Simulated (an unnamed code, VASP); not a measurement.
# CdF2 in two plane-wave programs

One calculation is typed for both programs; each brings its own data sets. How far apart do they land? The cell is taken from a series of runs on this material, whose earlier steps may have relaxed, scaled, displaced or heated it; both programs get it as it stands.

Main program and level: unnamed code; plane waves, with VASP 6.6.1 beside it; PBE.

### 1. The starting structure

The cell holds 3 atoms: 1 Cd and 2 F. Its edges and angles: a = 3.589 Å, b = 3.589 Å, c = 27.600 Å, α = 90.0°, β = 90.0°, γ = 120.0°. Vacuum lies along c.

Structure file:

```xyz
3
Lattice="3.5893 0.0000 0.0000 -1.7946 3.1084 0.0000 0.0000 0.0000 27.6000" Properties=species:S:1:pos:R:3
Cd    0.0000    0.0000   10.0000
F     0.0000    2.0723   10.9716
F     1.7946    1.0361    9.0284
```

### 2. VASP: zone-centre phonons, PBE

Second derivatives magnify differences that forces hide, and they need a tight electronic threshold.

Lines of VASP's logs that name or quote its potential files are left out.

INCAR

```
SYSTEM = CdF2
PREC = Accurate
ENCUT = 600
EDIFF = 1E-08
NELM = 120
ISMEAR = 0
SIGMA = 0.01
LREAL = .FALSE.
ALGO = Normal
GGA = PE
NBANDS = 19
LORBIT = 11
LWAVE = .FALSE.
LCHARG = .FALSE.
ISIF = 2
IBRION = 8
LASPH = .TRUE.
GGA_COMPAT = .FALSE.
EFERMI = MIDGAP
NELMDL = -8
KPAR = 2
```

POSCAR

```
CdF2
1.0
    3.5892701606      0.0000000000      0.0000000000
   -1.7946350803      3.1083991402      0.0000000000
    0.0000000000      0.0000000000     27.6000000000
Cd F
1 2
Direct
    0.0000000000      0.0000000000      0.3623188406
    0.3333333333      0.6666666667      0.3975222523
    0.6666666667      0.3333333333      0.3271154289
```

KPOINTS

```
Automatic mesh
0
Gamma
9 9 1
0 0 0
```

The projector-augmented-wave data sets are Cd and F (PBE family, release 64).

Started as:

```console
mpirun -np 2 vasp_std
```

Numbers of over 12 decimals in the logs are rounded to 6 here.

Output:

```text
[banner, memory and clock lines left out]
running    2 mpi-ranks, on    1 nodes
 distrk:  each k-point on    1 cores,    2 groups
 distr:  one band on    1 cores,    1 groups

 POSCAR found type information on POSCAR CdF
 POSCAR found :  2 types and       3 ions
 LDA part: xc-table for (Slater+PW92), standard interpolation
 POSCAR, INCAR and KPOINTS ok, starting setup
 FFT: planning ... GRIDC
 FFT: planning ... GRID_SOFT
 FFT: planning ... GRID
 WAVECAR not read
 entering main loop
       N       E                     dE             d eps       ncg     rms          rms(c)
DAV:   1     0.266452430596E+03    0.26645E+03   -0.10277E+04   464   0.112E+03
DAV:   2     0.259373921427E+02   -0.24052E+03   -0.22953E+03   640   0.267E+02
DAV:   3    -0.117945556312E+02   -0.37732E+02   -0.36752E+02   537   0.118E+02
DAV:   4    -0.126147131338E+02   -0.82016E+00   -0.81965E+00   532   0.193E+01
DAV:   5    -0.126200382200E+02   -0.53251E-02   -0.53250E-02   531   0.150E+00
DAV:   6    -0.126200974032E+02   -0.59183E-04   -0.59183E-04   538   0.148E-01
DAV:   7    -0.126200984792E+02   -0.10759E-05   -0.10758E-05   543   0.170E-02
DAV:   8    -0.126200985028E+02   -0.23598E-07   -0.23638E-07   538   0.229E-03    0.102E+01
DAV:   9    -0.106847142099E+02    0.19354E+01   -0.75575E+00   644   0.433E+01    0.729E+00
DAV:  10    -0.107144997599E+02   -0.29786E-01   -0.89447E-01   477   0.901E+00    0.466E+00
DAV:  11    -0.106948299358E+02    0.19670E-01   -0.28774E-01   536   0.453E+00    0.108E+00
DAV:  12    -0.106775771056E+02    0.17253E-01   -0.78818E-02   502   0.277E+00    0.159E-01
DAV:  13    -0.106784580046E+02   -0.88090E-03   -0.57020E-03   498   0.837E-01    0.168E-01
DAV:  14    -0.106786395139E+02   -0.18151E-03   -0.48058E-04   546   0.231E-01    0.675E-02
[...]
DAV:  23    -0.106791038081E+02   -0.46996E-06   -0.53035E-08   441   0.101E-03    0.160E-04
DAV:  24    -0.106791041198E+02   -0.31179E-06   -0.11918E-08   432   0.725E-04    0.232E-04
DAV:  25    -0.106791044959E+02   -0.37610E-06   -0.96998E-09   397   0.622E-04    0.699E-05
DAV:  26    -0.106791045633E+02   -0.67338E-07   -0.52344E-10   443   0.226E-04    0.874E-05
DAV:  27    -0.106791046393E+02   -0.76053E-07   -0.70228E-10   418   0.279E-04    0.184E-05
DAV:  28    -0.106791046546E+02   -0.15267E-07    0.83529E-11   459   0.793E-05    0.138E-05
DAV:  29    -0.106791046695E+02   -0.14899E-07    0.95303E-11   383   0.479E-05    0.713E-06
DAV:  30    -0.106791046723E+02   -0.28472E-08    0.16183E-10   427   0.250E-05
   1 F= -.10679105E+02 E0= -.10679105E+02  d E =0.000000E+00
 Linear response reoptimize wavefunctions to high precision
DAV:   1    -0.106791046725E+02   -0.18053E-09    0.16734E-10   378   0.112E-05
DAV:   2    -0.106791046726E+02   -0.63665E-10    0.16864E-10   439   0.209E-06
 Linear response DOF=           4
 Linear response progress:
  Degree of freedom:   1/  4
       N       E                     dE             d eps       ncg     rms          rms(c)
RMM:   1    -0.436038070167E+00   -0.43604E+00   -0.23346E-01  1670   0.319E+00
RMM:   2    -0.433371788655E+00    0.26663E-02   -0.74405E-03  1504   0.551E-01    0.135E-01
RMM:   3    -0.432449166605E+00    0.92262E-03   -0.36837E-04  1468   0.119E-01    0.661E-02
RMM:   4    -0.431742737548E+00    0.70643E-03   -0.12992E-04  1592   0.775E-02    0.175E-02
RMM:   5    -0.431536211433E+00    0.20653E-03   -0.76208E-06  1623   0.223E-02    0.489E-03
RMM:   6    -0.431538716224E+00   -0.25048E-05   -0.69067E-07  1686   0.569E-03    0.806E-04
RMM:   7    -0.431539920461E+00   -0.12042E-05   -0.35608E-08  1686   0.138E-03    0.299E-04
RMM:   8    -0.431538615927E+00    0.13045E-05    0.42078E-09  1735   0.330E-04    0.493E-05
RMM:   9    -0.431537852625E+00    0.76330E-06    0.22282E-08  1624   0.142E-04    0.132E-05
RMM:  10    -0.431537897445E+00   -0.44820E-07    0.41990E-08  1716   0.302E-05    0.316E-06
RMM:  11    -0.431537904156E+00   -0.67106E-08    0.13243E-08  1710   0.183E-05    0.156E-06
 first order change of Fermi-energy  -0.87911E-05
 force on displaced ion       1 direction 1 :  -6.969   0.000   0.000
 Linear response progress:
  Degree of freedom:   2/  4
       N       E                     dE             d eps       ncg     rms          rms(c)
RMM:   1    -0.463563228920E+00   -0.46356E+00   -0.23996E-01   900   0.314E+00
RMM:   2    -0.461542475123E+00    0.20208E-02   -0.40645E-03   754   0.458E-01    0.127E-01
RMM:   3    -0.460111134370E+00    0.14313E-02   -0.55912E-04   855   0.154E-01    0.776E-02
RMM:   4    -0.459361392313E+00    0.74974E-03   -0.18029E-04   855   0.932E-02    0.388E-02
RMM:   5    -0.458681475455E+00    0.67992E-03   -0.19959E-04   864   0.808E-02    0.137E-02
RMM:   6    -0.458664834751E+00    0.16641E-04   -0.62022E-05   851   0.388E-02    0.538E-03
RMM:   7    -0.458750212279E+00   -0.85378E-04   -0.87721E-06   862   0.141E-02    0.311E-03
RMM:   8    -0.458763994542E+00   -0.13782E-04   -0.41619E-06   877   0.800E-03    0.143E-03
RMM:   9    -0.458771685848E+00   -0.76913E-05   -0.46639E-06   897   0.736E-03    0.507E-04
RMM:  10    -0.458769935741E+00    0.17501E-05   -0.73367E-07   883   0.262E-03    0.335E-04
RMM:  11    -0.458770729461E+00   -0.79372E-06   -0.37336E-07   891   0.176E-03    0.153E-04
RMM:  12    -0.458770510087E+00    0.21937E-06   -0.87050E-08   885   0.706E-04    0.923E-05
RMM:  13    -0.458770660071E+00   -0.14998E-06   -0.16607E-07   897   0.541E-04    0.415E-05
RMM:  14    -0.458770803525E+00   -0.14345E-06   -0.51166E-07   887   0.250E-04    0.209E-05
RMM:  15    -0.458770895171E+00   -0.91646E-07   -0.24057E-07   883   0.147E-04    0.126E-05
RMM:  16    -0.458770849962E+00    0.45209E-07   -0.16629E-07   885   0.140E-04    0.348E-06
RMM:  17    -0.458770825305E+00    0.24657E-07   -0.11683E-07   854   0.475E-05    0.205E-06
RMM:  18    -0.458770842057E+00   -0.16752E-07   -0.38460E-08   810   0.390E-05    0.512E-07
RMM:  19    -0.458770836535E+00    0.55211E-08   -0.44076E-08   784   0.220E-05    0.281E-07
 first order change of Fermi-energy  -0.69072E-03
 force on displaced ion       1 direction 3 :   0.000   0.000  -9.008
 Linear response progress:
  Degree of freedom:   3/  4
       N       E                     dE             d eps       ncg     rms          rms(c)
RMM:   1    -0.530632043315E+00   -0.53063E+00    0.70963E-01  3205   0.474E+00
RMM:   2    -0.528462560922E+00    0.21695E-02   -0.76549E-03  2404   0.669E-01    0.145E-01
RMM:   3    -0.529623469955E+00   -0.11609E-02   -0.40752E-04  2185   0.141E-01    0.829E-02
RMM:   4    -0.531050542596E+00   -0.14271E-02   -0.20967E-04  2370   0.987E-02    0.119E-02
RMM:   5    -0.531042772222E+00    0.77704E-05   -0.99468E-06  2626   0.169E-02    0.414E-03
RMM:   6    -0.530985734963E+00    0.57037E-04   -0.68034E-07  2577   0.575E-03    0.676E-04
RMM:   7    -0.530997449328E+00   -0.11714E-04   -0.59253E-08  2741   0.142E-03    0.347E-04
RMM:   9    -0.530999975751E+00    0.63387E-07   -0.21932E-08  2831   0.922E-05    0.234E-05
 first order change of Fermi-energy  -0.10092E-03
 force on displaced ion       2 direction 1 :  -3.647   0.000  -0.000
 Linear response progress:
  Degree of freedom:   4/  4
       N       E                     dE             d eps       ncg     rms          rms(c)
RMM:   1    -0.564839904239E+00   -0.56484E+00    0.61148E-01   891   0.459E+00
RMM:   2    -0.560285963694E+00    0.45539E-02   -0.82781E-03   705   0.690E-01    0.162E-01
RMM:   3    -0.561206446367E+00   -0.92048E-03   -0.62197E-04   801   0.166E-01    0.898E-02
RMM:   4    -0.562135620375E+00   -0.92917E-03   -0.22817E-04   756   0.941E-02    0.158E-02
RMM:   5    -0.562241263953E+00   -0.10564E-03   -0.34920E-05   845   0.305E-02    0.754E-03
RMM:   6    -0.562198966574E+00    0.42297E-04   -0.61015E-06   809   0.130E-02    0.400E-03
RMM:   7    -0.562103518388E+00    0.95448E-04   -0.26686E-06   837   0.802E-03    0.200E-03
RMM:   8    -0.562055586804E+00    0.47932E-04   -0.12699E-06   844   0.449E-03    0.116E-03
RMM:   9    -0.562038413178E+00    0.17174E-04   -0.18602E-06   883   0.525E-03    0.672E-04
RMM:  10    -0.562036009555E+00    0.24036E-05   -0.80408E-07   890   0.303E-03    0.387E-04
RMM:  11    -0.562027540878E+00    0.84687E-05   -0.38144E-07   877   0.197E-03    0.185E-04
RMM:  12    -0.562026577583E+00    0.96329E-06   -0.39070E-08   884   0.572E-04    0.121E-04
RMM:  13    -0.562024910822E+00    0.16668E-05   -0.64065E-08   901   0.817E-04    0.596E-05
RMM:  14    -0.562024823407E+00    0.87415E-07    0.63613E-09   895   0.218E-04    0.435E-05
RMM:  15    -0.562024215568E+00    0.60784E-06    0.59336E-08   899   0.334E-04    0.150E-05
RMM:  16    -0.562024019680E+00    0.19589E-06    0.18790E-07   889   0.106E-04    0.104E-05
RMM:  17    -0.562023991330E+00    0.28350E-07    0.14333E-09   897   0.126E-04    0.380E-06
RMM:  18    -0.562023921342E+00    0.69988E-07    0.63057E-08   892   0.668E-05    0.321E-06
RMM:  19    -0.562023929652E+00   -0.83099E-08    0.52678E-09   861   0.423E-05    0.138E-06
 first order change of Fermi-energy  -0.20681E+01
 force on displaced ion       2 direction 3 :   0.000   0.000  -5.044
 Linear response finished
```

Hardware: 2 MPI ranks of Intel Xeon Platinum 8488C (Sapphire Rapids), shared host.

OUTCAR, selected parts (step 2):

```text
ion  position               nearest neighbor table
   1  0.000  0.000  0.362-   3 2.29   2 2.29   3 2.29   2 2.29   3 2.29   2 2.29
   2  0.333  0.667  0.398-   1 2.29   1 2.29   1 2.29
   3  0.667  0.333  0.327-   1 2.29   1 2.29   1 2.29

  LATTYP: Found a hexagonal cell.
 ALAT       =     3.5892701606
 C/A-ratio  =     7.6895855606

 Subroutine GETGRP returns: Found 12 space group operations
 (whereof  6 operations were pure point group operations)

The static configuration has the point symmetry C_3v.
 The point group associated with its full space group is D_3d.

 Found     12 irreducible k-points:

   k-points           NKPTS =     12   k-points in BZ     NKDIM =     12   number of bands    NBANDS=     19

   dimension x,y,z NGX =    30 NGY =   30 NGZ =  224
   dimension x,y,z NGXF=    60 NGYF=   60 NGZF=  448

   ENCUT  =  600.0 eV  44.10 Ry    6.64 a.u.   7.17  7.17 55.12*2*pi/ulx,y,z

   NELECT =      26.0000    total number of electrons

 k-points in reciprocal lattice and weights: Automatic mesh
   0.00000000  0.00000000  0.00000000       0.012
   0.11111111 -0.00000000  0.00000000       0.074
   0.22222222 -0.00000000  0.00000000       0.074
   0.33333333  0.00000000  0.00000000       0.074
   0.44444444 -0.00000000  0.00000000       0.074
   0.11111111  0.11111111  0.00000000       0.074
   0.22222222  0.11111111  0.00000000       0.148
   0.33333333  0.11111111  0.00000000       0.148
   0.44444444  0.11111111  0.00000000       0.074
   0.22222222  0.22222222  0.00000000       0.074
   0.33333333  0.22222222  0.00000000       0.148
   0.33333333  0.33333333  0.00000000       0.025

 average (electrostatic) potential at core
       1 -45.6301       2 -84.1073       3 -84.1073

  Total       -0.2113561     -0.2113561     -0.0043457      0.0000000      0.0000000      0.0000000
  in kB       -1.0996979     -1.0996979     -0.0226108      0.0000000      0.0000000      0.0000000
  external PRESSURE =      -0.7406689 kB  Pullay stress =       0.0000000 kB

  energy-cutoff  :      600.00
  volume of cell :      307.93
      direct lattice vectors                 reciprocal lattice vectors
     3.589270161  0.000000000  0.000000000     0.278608172  0.160854503  0.000000000
    -1.794635080  3.108399140  0.000000000     0.000000000  0.321709007  0.000000000
     0.000000000  0.000000000 27.600000000     0.000000000  0.000000000  0.036231884

 POSITION                                       TOTAL-FORCE (eV/Angst)
 -----------------------------------------------------------------------------------
      0.00000      0.00000     10.00000         0.000000     -0.000000     -0.000000
     -0.00000      2.07227     10.97161        -0.000000      0.000000      0.059494
      1.79464      1.03613      9.02839         0.000000      0.000000     -0.059494
 -----------------------------------------------------------------------------------
    total drift:                               -0.000000      0.000000     -0.000054

 Eigenvectors and eigenvalues of the dynamical matrix
 ----------------------------------------------------

   1 f  =    8.800639 THz    55.296045 2PiTHz  293.557717 cm-1    36.396502 meV
             X         Y         Z           dx          dy          dz
      0.000000  0.000000 10.000000     0.000000   -0.000000   -0.502872
     -0.000000  2.072266 10.971614    -0.000000    0.000000    0.611195
      1.794635  1.036133  9.028386    -0.000000    0.000000    0.611195

   2 f  =    8.480446 THz    53.284214 2PiTHz  282.877234 cm-1    35.072291 meV
             X         Y         Z           dx          dy          dz
      0.000000  0.000000 10.000000     0.000000   -0.000000   -0.000000
     -0.000000  2.072266 10.971614    -0.000000    0.000000    0.707107
      1.794635  1.036133  9.028386    -0.000000    0.000000   -0.707107

   3 f  =    7.734507 THz    48.597344 2PiTHz  257.995399 cm-1    31.987338 meV
             X         Y         Z           dx          dy          dz
      0.000000  0.000000 10.000000     0.000008    0.503261   -0.000000
     -0.000000  2.072266 10.971614    -0.000010   -0.611035    0.000000
      1.794635  1.036133  9.028386    -0.000010   -0.611035   -0.000000

   4 f  =    7.734507 THz    48.597344 2PiTHz  257.995399 cm-1    31.987338 meV
             X         Y         Z           dx          dy          dz
      0.000000  0.000000 10.000000    -0.503261    0.000008    0.000000
     -0.000000  2.072266 10.971614     0.611035   -0.000010    0.000000
      1.794635  1.036133  9.028386     0.611035   -0.000010    0.000000

   5 f  =    7.011590 THz    44.055118 2PiTHz  233.881462 cm-1    28.997593 meV
             X         Y         Z           dx          dy          dz
      0.000000  0.000000 10.000000    -0.000000   -0.000000   -0.000000
     -0.000000  2.072266 10.971614    -0.000003   -0.707107   -0.000000
      1.794635  1.036133  9.028386     0.000003    0.707107   -0.000000

   6 f  =    7.011590 THz    44.055118 2PiTHz  233.881462 cm-1    28.997593 meV
             X         Y         Z           dx          dy          dz
      0.000000  0.000000 10.000000     0.000000    0.000000    0.000000
     -0.000000  2.072266 10.971614     0.707107   -0.000003   -0.000000
      1.794635  1.036133  9.028386    -0.707107    0.000003    0.000000

   7 f/i=    0.002623 THz     0.016481 2PiTHz    0.087497 cm-1     0.010848 meV
             X         Y         Z           dx          dy          dz
      0.000000  0.000000 10.000000     0.000000    0.000000   -0.864361
     -0.000000  2.072266 10.971614     0.000000    0.000000   -0.355584
      1.794635  1.036133  9.028386     0.000000    0.000000   -0.355584

   8 f/i=    0.005787 THz     0.036360 2PiTHz    0.193027 cm-1     0.023932 meV
             X         Y         Z           dx          dy          dz
      0.000000  0.000000 10.000000     0.354312    0.788157    0.000000
     -0.000000  2.072266 10.971614     0.145909    0.324571    0.000000
      1.794635  1.036133  9.028386     0.145909    0.324571    0.000000

   9 f/i=    0.005787 THz     0.036360 2PiTHz    0.193027 cm-1     0.023932 meV
             X         Y         Z           dx          dy          dz
      0.000000  0.000000 10.000000    -0.788157    0.354312    0.000000
     -0.000000  2.072266 10.971614    -0.324571    0.145909    0.000000
      1.794635  1.036133  9.028386    -0.324571    0.145909    0.000000

 ELASTIC MODULI CONTR FROM IONIC RELAXATION (kBar)
 Direction    XX          YY          ZZ          XY          YZ          ZX
 --------------------------------------------------------------------------------
 XX         -82.0960    -78.2493    -65.7101     -0.0000      9.1732      0.0000
 YY         -78.2493    -82.0960    -65.7101      0.0000     -9.1732     -0.0000
 ZZ         -65.7101    -65.7101    -53.8566      0.0000      0.0000     -0.0000
 XY          -0.0000      0.0000      0.0000     -1.9233      0.0000      8.1419
 YZ           9.1732     -9.1732      0.0000      0.0000    -43.7514     -0.0000
 ZX           0.0000     -0.0000     -0.0000      8.1419     -0.0000    -34.4672
 --------------------------------------------------------------------------------
```

(Part 1 of 2 ends here.)

[Lines on the potential files, build, host, timing and source positions are cut from VASP's logs without a mark.]

[Logs are printed without paths, hosts, clocks, repeated set-up lines and the standing remarks that a program may print on its own settings, such as how far it seeks lower states.]

[Hosts, paths, dates, database ids (printed as entryN), source tags and the programs' standing remarks are cut or masked in the printed files.]

[VASP runs that did not converge can be left out without a line of their own.]
